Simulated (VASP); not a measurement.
Method: PBE GGA, VASP's PBE PAW potentials (set 64) (plane waves; VASP 6.6.1).

VASP input:

**INCAR**
```
ALGO  =  Normal
EDIFF  =  1E-6
EDIFFG  =  -0.02
ENCUT  =  400
GGA  =  PE
IBRION  =  2
ISIF  =  3
ISMEAR  =  0
LASPH  =  .TRUE.
LCHARG  =  .FALSE.
LMAXMIX  =  4
LREAL  =  .FALSE.
LWAVE  =  .FALSE.
NELM  =  100
NSW  =  60
PREC  =  Accurate
SIGMA  =  0.05
SYSTEM  =  ZnSiP2
```

POSCAR:
```
ZnSiP2
1
   -2.7133731619     2.7133731619     5.2517088093
    2.7133731619    -2.7133731619     5.2517088093
    2.7133731619     2.7133731619    -5.2517088093
Zn Si P
2 2 4
Direct
  0.0000000000   0.0000000000   0.0000000000
  0.7500000000   0.2500000000   0.5000000000
  0.5000000000   0.5000000000   0.0000000000
  0.2500000000   0.7500000000   0.5000000000
  0.8750000000   0.8566130784   0.4816130784
  0.1433869216   0.6250000000   0.0183869216
  0.3750000000   0.3933869216   0.5183869216
  0.6066130784   0.1250000000   0.9816130784
```

**KPOINTS**
```
Automatic mesh
0
Gamma
5 5 5
0 0 0
```

POTCAR, in this order: Zn Si P (PBE.64 set). Program: vasp_std.

The resulting files:

**OSZICAR**
```
       N       E                     dE             d eps       ncg     rms          rms(c)
DAV:   1     0.283284137954E+03    0.28328E+03   -0.19798E+04  1116   0.141E+03
DAV:   2    -0.114425749355E+02   -0.29473E+03   -0.28710E+03  1237   0.319E+02
DAV:   3    -0.377931917113E+02   -0.26351E+02   -0.26221E+02  1347   0.102E+02
DAV:   4    -0.384798407693E+02   -0.68665E+00   -0.68527E+00  1312   0.172E+01
DAV:   5    -0.384987830778E+02   -0.18942E-01   -0.18935E-01  1442   0.272E+00    0.115E+01
DAV:   6    -0.372509706289E+02    0.12478E+01   -0.37703E+00  1569   0.516E+01    0.791E+00
DAV:   7    -0.372155142475E+02    0.35456E-01   -0.29097E+00  1235   0.101E+01    0.354E+00
DAV:   8    -0.372040768929E+02    0.11437E-01   -0.71990E-02  1595   0.240E+00    0.146E+00
DAV:   9    -0.372017214053E+02    0.23555E-02   -0.32258E-02  1465   0.245E+00    0.199E-01
DAV:  10    -0.372015019104E+02    0.21949E-03   -0.35565E-03  1748   0.979E-01    0.146E-01
DAV:  11    -0.372017735080E+02   -0.27160E-03   -0.92634E-04  1333   0.168E-01    0.559E-02
DAV:  12    -0.372018091014E+02   -0.35593E-04   -0.43219E-05  1371   0.455E-02    0.260E-02
DAV:  13    -0.372018240099E+02   -0.14909E-04   -0.64756E-05  1733   0.807E-02    0.104E-02
DAV:  14    -0.372018224806E+02    0.15293E-05   -0.16575E-05  1495   0.570E-02    0.662E-03
DAV:  15    -0.372018229003E+02   -0.41964E-06   -0.30019E-06  1138   0.120E-02
   1 F= -.37201823E+02 E0= -.37201823E+02  d E =-.372018E+02
       N       E                     dE             d eps       ncg     rms          rms(c)
DAV:   1    -0.372025526385E+02   -0.73016E-03   -0.18200E-02  1273   0.949E-01    0.157E-01
DAV:   2    -0.372023620500E+02    0.19059E-03   -0.16107E-03  1505   0.609E-01    0.868E-02
DAV:   3    -0.372022731847E+02    0.88865E-04   -0.12922E-04  1503   0.157E-01    0.406E-02
DAV:   4    -0.372022538824E+02    0.19302E-04   -0.42789E-05  1514   0.625E-02    0.805E-03
DAV:   5    -0.372022543342E+02   -0.45185E-06   -0.14179E-05  1336   0.456E-02    0.453E-03
DAV:   6    -0.372022545843E+02   -0.25007E-06   -0.20439E-06  1092   0.183E-02
   2 F= -.37202255E+02 E0= -.37202255E+02  d E =-.431684E-03
```

File OUTCAR:
```
------------------------ aborting loop because EDIFF is reached ----------------------------------------
  FORCE on cell =-STRESS in cart. coord.  units (eV):
  Direction    XX          YY          ZZ          XY          YZ          ZX
  --------------------------------------------------------------------------------------
  Total       -0.0767289     -0.0767289      0.0966633      0.0000000     -0.0000000      0.0000000
  in kB       -0.7952723     -0.7952723      1.0018861      0.0000000     -0.0000000      0.0000000
  external PRESSURE =      -0.1962195 kB  Pullay stress =       0.0000000 kB
  volume of cell :      154.58
      direct lattice vectors                 reciprocal lattice vectors
    -2.711401215  2.711401215  5.256614486     0.000000000  0.184406497  0.095118256
     2.711401215 -2.711401215  5.256614486     0.184406497  0.000000000  0.095118256
     2.711401215  2.711401215 -5.256614486     0.184406497  0.184406497  0.000000000
 POSITION                                       TOTAL-FORCE (eV/Angst)
 -----------------------------------------------------------------------------------
      2.71140     -2.71140      5.25661        -0.000000     -0.000000      0.000000
     -0.00000      2.71140      2.62831        -0.000000     -0.000000     -0.000000
      0.00000      0.00000      5.25661        -0.000000     -0.000000     -0.000000
      2.71140     -0.00000      2.62831        -0.000000     -0.000000     -0.000000
      1.25764      1.35570      6.57077         0.017965     -0.000000      0.000000
      1.35570     -1.25764      3.94246        -0.000000     -0.017965     -0.000000
      1.45377      1.35570      1.31415        -0.017965     -0.000000     -0.000000
      1.35570      3.96904     -1.31415        -0.000000      0.017965      0.000000
 -----------------------------------------------------------------------------------
    total drift:                               -0.000032     -0.000032     -0.000038
  FREE ENERGIE OF THE ION-ELECTRON SYSTEM (eV)
  ---------------------------------------------------
  free  energy   TOTEN  =       -37.2022545843 eV

  energy  without entropy=      -37.2022545843  energy(sigma->0) =      -37.20225458

 reached required accuracy - stopping structural energy minimisation
```
(Selected blocks of OUTCAR.)

CONTCAR:
```
ZnSiP2
   1.00000000000000
    -2.7114012154333751    2.7114012154333751    5.2566144857022925
     2.7114012154333751   -2.7114012154333751    5.2566144857022925
     2.7114012154333751    2.7114012154333751   -5.2566144857022925
  Zn              Si              P
     2     2     4
Direct
     0.0000000000000000    1.0000000000000000    0.0000000000000000
     0.7500000000000000    0.2500000000000000    0.5000000000000000
     0.5000000000000000    0.5000000000000000    0.0000000000000000
     0.2500000000000000    0.7500000000000000    0.5000000000000000
     0.8750000000000000    0.8569161584107506    0.4819161584107506
     0.1430838415892494    0.6250000000000000    0.0180838415892494
     0.3750000000000000    0.3930838415892494    0.5180838415892494
     0.6069161584107506    0.1250000000000000    0.9819161584107506
```

The compound is ZnSiP2 in the chalcopyrite structure. This run relaxes it. Symmetry was kept, so distortions that lower it aren't found. The start is the result of an earlier pass.
